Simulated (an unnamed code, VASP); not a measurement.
**W20N (N/W(100)) in two plane-wave programs**

Wanted: the spread between two codes on one cell, functional and k mesh. The cell is taken from a series of runs on this material, whose earlier steps may have relaxed, scaled, displaced or heated it; both programs get it as it stands.

Main program and level: unnamed code; plane waves, with VASP 6.6.1 beside it; single point at PBE.

**1. Starting point**

The cell holds 21 atoms: 20 W and 1 N. Cell: a = 6.320 Å, b = 6.320 Å, c = 24.886 Å, α = 90.0°, β = 90.0°, γ = 90.0°. Vacuum lies along c.

**2. VASP: single point, PBE**

With cell and atoms fixed, the geometry can't cause a difference; cores, projectors, grids and the points listed under the comparison can.

Lines of VASP's logs that name or quote its potential files are left out.

Contents of INCAR:

```
SYSTEM = W20N
PREC = Accurate
ENCUT = 520
EDIFF = 1E-06
NELM = 120
ISMEAR = -1
SIGMA = 0.1
LREAL = .FALSE.
ALGO = Normal
GGA = PE
NBANDS = 83
LASPH = .TRUE.
LORBIT = 11
LWAVE = .FALSE.
LCHARG = .FALSE.
ISIF = 2
LDIPOL = .TRUE.
IDIPOL = 3
DIPOL = 0.5 0.5 0.496
LVHAR = .TRUE.
GGA_COMPAT = .FALSE.
NELMDL = -8
KPAR = 4
```

Contents of POSCAR:

```
W20N
1.0
    6.3200000000      0.0000000000      0.0000000000
    0.0000000000      6.3200000000      0.0000000000
    0.0000000000      0.0000000000     24.8862673640
W N
20 1
Direct
    1.0000000000      1.0000000000      0.3616452346
    0.2500000000      0.2500000000      0.4251340647
    0.9970422968      0.9970422968      0.4888534736
    0.2500000000      0.2500000000      0.5486953812
    0.0118960875      0.0118960875      0.6140738824
    1.0000000000      0.5000000000      0.3616452346
    0.2500000000      0.7500000000      0.4251340647
    0.9970422968      0.5029577032      0.4888534736
    0.2500000000      0.7500000000      0.5553374259
    0.0118960875      0.4881039125      0.6140738824
    0.5000000000      1.0000000000      0.3616452346
    0.7500000000      0.2500000000      0.4251340647
    0.5029577032      0.9970422968      0.4888534736
    0.7500000000      0.2500000000      0.5553374259
    0.4881039125      0.0118960875      0.6140738824
    0.5000000000      0.5000000000      0.3616452346
    0.7500000000      0.7500000000      0.4251340647
    0.5029577032      0.5029577032      0.4888534736
    0.7500000000      0.7500000000      0.5560382002
    0.4881039125      0.4881039125      0.6140738824
    0.2500000000      0.2500000000      0.6360637442
```

Contents of KPOINTS:

```
Automatic mesh
0
Gamma
5 5 1
0 0 0
```

PAW data sets: W and N (PBE family, release 64).

Command:

```sh
> mpirun -np 4 vasp_std
```

Numbers of over 12 decimals in the logs are rounded to 6 here.

The log of the run:

```text
[banner, memory and clock lines left out]
running    4 mpi-ranks, on    1 nodes
 distrk:  each k-point on    1 cores,    4 groups
 distr:  one band on    1 cores,    1 groups

 POSCAR found type information on POSCAR W N
 POSCAR found :  2 types and      21 ions
|                                                                             |
|               ----> ADVICE to this user running VASP <----                  |
|                                                                             |
|     You have a (more or less) 'large supercell' and for larger cells it     |
|     might be more efficient to use real-space projection operators.         |
|     Therefore, try LREAL= Auto in the INCAR file.                           |
|     Mind: For very accurate calculation, you might also keep the            |
|     reciprocal projection scheme (i.e. LREAL=.FALSE.).                      |
|                                                                             |

 LDA part: xc-table for (Slater+PW92), standard interpolation
 POSCAR, INCAR and KPOINTS ok, starting setup
 FFT: planning ... GRIDC
 FFT: planning ... GRID_SOFT
 FFT: planning ... GRID
 WAVECAR not read
 entering main loop
       N       E                     dE             d eps       ncg     rms          rms(c)
DAV:   1     0.689520927748E+03    0.68952E+03   -0.44851E+04   996   0.117E+03
DAV:   2    -0.157065740330E+03   -0.84659E+03   -0.78901E+03  1392   0.254E+02
DAV:   3    -0.263466623397E+03   -0.10640E+03   -0.10223E+03  1189   0.886E+01
DAV:   4    -0.272117443908E+03   -0.86508E+01   -0.83852E+01  1648   0.211E+01
DAV:   5    -0.272415690333E+03   -0.29825E+00   -0.29284E+00  1469   0.418E+00
DAV:   6    -0.272436707679E+03   -0.21017E-01   -0.20753E-01  1704   0.822E-01
DAV:   7    -0.272437620726E+03   -0.91305E-03   -0.90421E-03  1504   0.171E-01
DAV:   8    -0.272437707834E+03   -0.87108E-04   -0.86403E-04  1704   0.330E-02    0.836E+01
DAV:   9    -0.270170791285E+03    0.22669E+01   -0.17202E+02  1568   0.297E+01    0.454E+01
DAV:  10    -0.589402265956E+03   -0.31923E+03   -0.26660E+03  1818   0.141E+02    0.515E+01
DAV:  11    -0.297329077968E+03    0.29207E+03   -0.14634E+03  1722   0.974E+01    0.409E+01
DAV:  12    -0.249698752548E+03    0.47630E+02   -0.39736E+02  1704   0.601E+01    0.175E+01
DAV:  13    -0.251435302561E+03   -0.17366E+01   -0.10096E+02  1640   0.234E+01    0.109E+01
DAV:  14    -0.251920218547E+03   -0.48492E+00   -0.11093E+01  1608   0.796E+00    0.808E+00
[...]
DAV:  33    -0.250876790496E+03   -0.93978E-05   -0.12680E-06   848   0.276E-03    0.484E-03
DAV:  34    -0.250876796280E+03   -0.57833E-05   -0.11576E-06   800   0.271E-03    0.311E-03
DAV:  35    -0.250876797468E+03   -0.11880E-05   -0.38280E-06   992   0.356E-03    0.366E-03
DAV:  36    -0.250876801512E+03   -0.40446E-05   -0.56230E-07   752   0.256E-03    0.300E-03
DAV:  37    -0.250876804189E+03   -0.26763E-05   -0.27763E-07   704   0.137E-03    0.244E-03
DAV:  38    -0.250876807921E+03   -0.37324E-05   -0.39287E-07   800   0.150E-03    0.158E-03
DAV:  39    -0.250876811821E+03   -0.38998E-05   -0.48830E-07   824   0.128E-03    0.165E-03
DAV:  40    -0.250876812363E+03   -0.54267E-06   -0.82522E-08   680   0.826E-04
   1 F= -.25087681E+03 E0= -.25054024E+03  d E =-.673141E+00
```

From OUTCAR (step 2):

```text
ion  position               nearest neighbor table
   1  0.000  0.000  0.362-   2 2.74   7 2.74  12 2.74  17 2.74   6 3.16  11 3.16   6 3.16  11 3.16
                             3 3.17
   2  0.250  0.250  0.425-   1 2.74   6 2.74  11 2.74  16 2.74   3 2.76  13 2.76   8 2.76  18 2.76
                             4 3.07  12 3.16   7 3.16   7 3.16  12 3.16
   3  0.997  0.997  0.489-   4 2.71  17 2.72  12 2.74   7 2.74   2 2.76  19 2.77   9 2.78  14 2.78
                             5 3.12  13 3.12   8 3.12   1 3.17  13 3.20   8 3.20
   4  0.250  0.250  0.549-  21 2.17  10 2.68  15 2.68  20 2.68   5 2.68   8 2.71  18 2.71   3 2.71
                            13 2.71   2 3.07   9 3.16  14 3.16   9 3.16  14 3.16
   5  0.012  0.012  0.614-  21 2.20  14 2.67   9 2.67   4 2.68  19 2.75  10 3.01  15 3.01   3 3.12
                            10 3.31  15 3.31
   6  0.000  0.500  0.362-   2 2.74   7 2.74  12 2.74  17 2.74  16 3.16   1 3.16   1 3.16  16 3.16
                             8 3.17
   7  0.250  0.750  0.425-   1 2.74   6 2.74  11 2.74  16 2.74   3 2.74  13 2.74   8 2.74  18 2.74
                            17 3.16   2 3.16   2 3.16  17 3.16   9 3.24
   8  0.997  0.503  0.489-   4 2.71  17 2.72  12 2.74   7 2.74   2 2.76  19 2.77   9 2.78  14 2.78
                            10 3.12  18 3.12   3 3.12   6 3.17  18 3.20   3 3.20
   9  0.250  0.750  0.555-   5 2.67  10 2.67  15 2.67  20 2.67  13 2.78   8 2.78  18 2.78   3 2.78
                            19 3.16  19 3.16   4 3.16   4 3.16   7 3.24
  10  0.012  0.488  0.614-  21 2.20  14 2.67   9 2.67   4 2.68  19 2.75  20 3.01   5 3.01   8 3.12
                             5 3.31  20 3.31
  11  0.500  0.000  0.362-   2 2.74   7 2.74  12 2.74  17 2.74  16 3.16   1 3.16  16 3.16   1 3.16
                            13 3.17
  12  0.750  0.250  0.425-   1 2.74   6 2.74  11 2.74  16 2.74   3 2.74  13 2.74   8 2.74  18 2.74
                            17 3.16   2 3.16  17 3.16   2 3.16  14 3.24
  13  0.503  0.997  0.489-   4 2.71  17 2.72  12 2.74   7 2.74   2 2.76  19 2.77   9 2.78  14 2.78
                            15 3.12  18 3.12   3 3.12  11 3.17  18 3.20   3 3.20
  14  0.750  0.250  0.555-   5 2.67  10 2.67  15 2.67  20 2.67  13 2.78   8 2.78  18 2.78   3 2.78
                            19 3.16  19 3.16   4 3.16   4 3.16  12 3.24
  15  0.488  0.012  0.614-  21 2.20  14 2.67   9 2.67   4 2.68  19 2.75  20 3.01   5 3.01  13 3.12
                             5 3.31  20 3.31
  16  0.500  0.500  0.362-   2 2.74   7 2.74  12 2.74  17 2.74   6 3.16  11 3.16  11 3.16   6 3.16
                            18 3.17
  17  0.750  0.750  0.425-   3 2.72   8 2.72  13 2.72  18 2.72  11 2.74   6 2.74  16 2.74   1 2.74
                            12 3.16   7 3.16  12 3.16   7 3.16  19 3.26
  18  0.503  0.503  0.489-   4 2.71  17 2.72  12 2.74   7 2.74   2 2.76  19 2.77   9 2.78  14 2.78
                            20 3.12   8 3.12  13 3.12  16 3.17  13 3.20   8 3.20
  19  0.750  0.750  0.556-   5 2.75  10 2.75  15 2.75  20 2.75  13 2.77   8 2.77  18 2.77   3 2.77
                            14 3.16   9 3.16  14 3.16   9 3.16  17 3.26
  20  0.488  0.488  0.614-  21 2.20  14 2.67   9 2.67   4 2.68  19 2.75  10 3.01  15 3.01  18 3.12
                            10 3.31  15 3.31
  21  0.250  0.250  0.636-   4 2.17   5 2.20  10 2.20  15 2.20  20 2.20

  LATTYP: Found a simple tetragonal cell.
 ALAT       =     6.3200000000
 C/A-ratio  =     3.9377005323

 Subroutine GETGRP returns: Found  8 space group operations
 (whereof  2 operations were pure point group operations)

The static configuration has the point symmetry C_1h.
 The point group associated with its full space group is C_4v.

 Found      6 irreducible k-points:

   k-points           NKPTS =      6   k-points in BZ     NKDIM =      6   number of bands    NBANDS=     83

   dimension x,y,z NGX =    48 NGY =   48 NGZ =  192
   dimension x,y,z NGXF=    96 NGYF=   96 NGZF=  384

   ENCUT  =  520.0 eV  38.22 Ry    6.18 a.u.  11.75 11.75 46.27*2*pi/ulx,y,z

   NELECT =     125.0000    total number of electrons

 k-points in reciprocal lattice and weights: Automatic mesh
   0.00000000  0.00000000  0.00000000       0.040
   0.20000000  0.00000000  0.00000000       0.160
   0.40000000  0.00000000  0.00000000       0.160
   0.20000000  0.20000000  0.00000000       0.160
   0.40000000  0.20000000  0.00000000       0.320
   0.40000000  0.40000000  0.00000000       0.160

 dipolmoment           0.000000      0.000000     -0.045732 electrons x Angstroem

 average (electrostatic) potential at core
       1 -45.9011       2 -45.7929       3 -46.0052       4 -45.8764       5 -46.1033
       6 -45.9011       7 -45.7757       8 -46.0052       9 -45.8023      10 -46.1033
      11 -45.9011      12 -45.7757      13 -46.0052      14 -45.8023      15 -46.1033
      16 -45.9011      17 -45.7864      18 -46.0052      19 -45.7145      20 -46.1033
      21 -70.2347

 E-fermi :  -0.2024

 k-point     1 :       0.0000    0.0000    0.0000
  band No.  band energies     occupation
    ...
     59      -0.4286      1.81140
     60      -0.3833      1.71848
     61      -0.1959      0.96734
     62      -0.1959      0.96734
     63      -0.1582      0.78244
     64      -0.0793      0.45199
     65       0.0935      0.09862
     66       0.0935      0.09862
     67       0.4555      0.00277
     68       0.6443      0.00042
    ...

 k-point     2 :       0.2000    0.0000    0.0000
  band No.  band energies     occupation
    ...
     58      -0.6498      1.97746
     59      -0.5277      1.92554
     60      -0.4038      1.76457
     61      -0.2871      1.39982
     62      -0.1565      0.77456
     63      -0.0817      0.46024
     64      -0.0523      0.36454
     65       0.1534      0.05542
     66       0.1617      0.05108
     67       0.3724      0.00636
    ...

 k-point     3 :       0.4000    0.0000    0.0000
  band No.  band energies     occupation
    ...
     58      -0.9035      1.99820
     59      -0.8241      1.99602
     60      -0.7526      1.99188
     61      -0.2653      1.30428
     62      -0.1589      0.78583
     63       0.0244      0.18764
     64       0.1698      0.04723
     65       0.1943      0.03715
     66       0.2317      0.02571
     67       0.3605      0.00715
    ...

  Total      -27.6998633    -27.6998633    -14.1806426      0.0000000     -0.0000000      0.0000000
  in kB      -44.6472064    -44.6472064    -22.8566498      0.0000000     -0.0000000      0.0000000
  external PRESSURE =     -37.3836875 kB  Pullay stress =       0.0000000 kB

  energy-cutoff  :      520.00
  volume of cell :      994.02
      direct lattice vectors                 reciprocal lattice vectors
     6.320000000  0.000000000  0.000000000     0.158227848  0.000000000  0.000000000
     0.000000000  6.320000000  0.000000000     0.000000000  0.158227848  0.000000000
     0.000000000  0.000000000 24.886267364     0.000000000  0.000000000  0.040182804

 POSITION                                       TOTAL-FORCE (eV/Angst)
 -----------------------------------------------------------------------------------
      0.00000      0.00000      9.00000         0.062077      0.062077      1.544510
      1.58000      1.58000     10.58000        -0.000000      0.000000     -1.401624
      6.30131      6.30131     12.16574         0.002284      0.002284     -0.018369
      1.58000      1.58000     13.65498        -0.000000      0.000000      0.016095
      0.07518      0.07518     15.28201         0.011697      0.011697     -0.267492
      0.00000      3.16000      9.00000         0.062077     -0.062077      1.544510
      1.58000      4.74000     10.58000        -0.000000      0.000000     -1.177703
      6.30131      3.17869     12.16574         0.002284     -0.002284     -0.018369
      1.58000      4.74000     13.82028        -0.000000      0.000000      0.119249
      0.07518      3.08482     15.28201         0.011697     -0.011697     -0.267492
      3.16000      0.00000      9.00000        -0.062077      0.062077      1.544510
      4.74000      1.58000     10.58000        -0.000000      0.000000     -1.177703
      3.17869      6.30131     12.16574        -0.002284      0.002284     -0.018369
      4.74000      1.58000     13.82028        -0.000000      0.000000      0.119249
      3.08482      0.07518     15.28201        -0.011697      0.011697     -0.267492
      3.16000      3.16000      9.00000        -0.062077     -0.062077      1.544510
      4.74000      4.74000     10.58000        -0.000000      0.000000     -1.553729
      3.17869      3.17869     12.16574        -0.002284     -0.002284     -0.018369
      4.74000      4.74000     13.83772        -0.000000      0.000000      0.009527
      3.08482      3.08482     15.28201        -0.011697     -0.011697     -0.267492
      1.58000      1.58000     15.82925        -0.000000      0.000000      0.012041
 -----------------------------------------------------------------------------------
    total drift:                                0.000000     -0.000000      0.000397

  FREE ENERGIE OF THE ION-ELECTRON SYSTEM (eV)
  ---------------------------------------------------
  free  energy   TOTEN  =      -250.8768123634 eV

  energy  without entropy=     -250.2036716320  energy(sigma->0) =     -250.54024200

 vacuum level on the upper side and lower side of the slab         3.857         4.064

 total charge
# of ion       s       p       d       tot
------------------------------------------
    1        0.635   0.390   3.979   5.004
    2        0.680   0.691   4.138   5.509
    3        0.673   0.697   4.147   5.516
    4        0.685   0.773   4.345   5.803
    5        0.628   0.504   4.066   5.199
    6        0.635   0.390   3.979   5.004
    7        0.682   0.682   4.158   5.523
    8        0.673   0.697   4.147   5.516
    9        0.691   0.704   4.181   5.576
   10        0.628   0.504   4.066   5.199
   11        0.635   0.390   3.979   5.004
   12        0.682   0.682   4.158   5.523
   13        0.673   0.697   4.147   5.516
   14        0.691   0.704   4.181   5.576
   15        0.628   0.504   4.066   5.199
   16        0.635   0.390   3.979   5.004
   17        0.688   0.688   4.175   5.551
   18        0.673   0.697   4.147   5.516
   19        0.681   0.663   4.144   5.488
   20        0.628   0.504   4.066   5.199
   21        1.256   2.377   0.000   3.633
--------------------------------------------------
tot         14.480  14.331  82.245 111.057

[... 3 further parts left out ...]
```

This run has no spin polarisation, so a moment on W, if there is one, isn't seen. Its electron count is odd, so without a moment it is a metal by construction.

(Part 1 of 2 ends here.)

[Lines on the potential files, build, host, timing and source positions are cut from VASP's logs without a mark.]

[Logs are printed without paths, hosts, clocks, repeated set-up lines and the standing remarks that a program may print on its own settings, such as how far it seeks lower states.]

[Hosts, paths, dates, database ids (printed as entryN), source tags and the programs' standing remarks are cut or masked in the printed files.]
